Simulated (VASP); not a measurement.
### A slab model of 1T-CrO2 monolayer

The cell holds 3 atoms: 2 O and 1 Cr. Its edges and angles: a = 2.884 Å, b = 2.884 Å, c = 20.141 Å, α = 90.0°, β = 90.0°, γ = 120.0°. Vacuum lies along c.

```xyz
3
Lattice="2.8844 0.0000 0.0000 -1.4422 2.4980 0.0000 0.0000 0.0000 20.1407" Properties=species:S:1:pos:R:3
O     1.4422    0.8327    9.1112
O     0.0000    1.6653   11.0295
Cr    0.0000    0.0000   10.0704
```

| Item | Value |
| --- | --- |
| method | PBE with D3(BJ), spin-polarised from a ferromagnetic start (one magnetic atom a cell); plane waves and PAW (O, Cr) (and 1 further level or step) |
| program | VASP 6.6.1 |
| settings of one run | PAW datasets (O, Cr), PAW release PBE 64, 12×12×1 k-mesh, ENCUT 520 eV, ISMEAR -1, SIGMA 0.05 eV |
| notes | The run is spin-polarised, with a total moment of 2.00 μB a cell. Values taken over the cell’s volume include its vacuum. |
| work function of the clean slab | 7.14 eV |
| polarisability per area of the slab or monolayer | 0.244 Å |

The work function is 7.14 eV at both faces. The atom that ends on top (O) moved inwards by 0.11 Å, counted from the mean of all atoms.

Measured cost of this study's runs, whether or not they are used above (VASP, PBE+D3(BJ), spin-polarised, CrO2, 3 atoms, k-mesh 12×12×1, cutoff 520 eV), all on 2 MPI ranks of Intel Xeon 6975P-C (Granite Rapids), shared host:

| run | runs | wall time |
| --- | --- | --- |
| cell relaxation | 1 | 75 s |
| SCF, bands and DOS | 1 | 56 s |
| SCF | 2 | 33 to 36 s each |

[Lines on the potential files, build, host, timing and source positions are cut from VASP's logs without a mark.]

[Logs are printed without paths, hosts, clocks, repeated set-up lines and the standing remarks that a program may print on its own settings, such as how far it seeks lower states.]

[Hosts, paths, dates, database ids (printed as entryN), source tags and the programs' standing remarks are cut or masked in the printed files.]

[Runs that stopped without an error message from VASP are left out.]

[In band tables of VASP the shares of atoms and orbitals are scaled to a sum of 1 inside the atoms' spheres.]
